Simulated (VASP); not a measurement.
VASP runs on Ag2HgI4 (space group I-42m) share one base input (LDA (Ceperley-Alder, Perdew-Zunger), plane waves, VASP's LDA PAW potentials (set 64)) and change the settings named in each case.

File KPOINTS:
```
Automatic mesh
0
Gamma
3 3 3
0 0 0
```

### POSCAR
```
Ag2HgI4
1
   -3.2554570000     3.2554570000     6.4196240000
    3.2554570000    -3.2554570000     6.4196240000
    3.2554570000     3.2554570000    -6.4196240000
Ag Hg I
2 1 4
Direct
  0.7500000000   0.2500000000   0.5000000000
  0.2500000000   0.7500000000   0.5000000000
  0.5000000000   0.5000000000   0.0000000000
  0.3554300000   0.8823300000   0.0000000000
  0.1176700000   0.1176700000   0.4731000000
  0.8823300000   0.3554300000   0.0000000000
  0.6445700000   0.6445700000   0.5269000000
```

INCAR:
```
ALGO = Normal
EDIFF = 1E-6
ENCUT = 300
ISIF = 2
ISMEAR = -1
LASPH = .TRUE.
LCHARG = .FALSE.
LMAXMIX = 6
LREAL = .FALSE.
LWAVE = .FALSE.
NELM = 100
PREC = Accurate
SIGMA = 0.05
SYSTEM = Ag2HgI4
```

POTCAR, in this order: Ag Hg I (LDA.64 set). Program: vasp_std.

```tsv
change	E(σ→0) (eV/atom)	pressure (GPa)
base run	-2.5411	-3.15
GGA = PS, POTCAR Ag Hg I (PBE.64 set)	-2.2556	-1.77
GGA_COMPAT = .FALSE., LNONCOLLINEAR = .TRUE., LSORBIT = .TRUE., MAGMOM = 0.0 0.0 0.0 0.0 0.0 0.0 0.0 0.0 0.0 0.0 0.0 0.0 0.0 0.0 0.0 0.0 0.0 0.0 0.0 0.0 0.0, program vasp_ncl	-2.6723	-3.11
KPOINTS 5×5×5 Γ-centred mesh	-2.5420	-3.16
```
 Energies of different potentials or functionals have different zeros.  Unless said otherwise, spin-orbit coupling is left out, though it shifts the bands of the heavy elements here. At 300 eV the pressure can carry a Pulay error.

Left out are runs that ran out of time, are held back, or changed the cell or the kind of run, fixed moments of cells without a moment, rows past the twelfth, gaps on odd meshes, pressures of charged cells and columns that move by less than the noise.

The structure comes from a computed database's Ag2HgI4 entry (I-42m); how it stands against other phases isn't given here. The cell was not relaxed at this level, its lattice was scaled by up to 2.5 %.
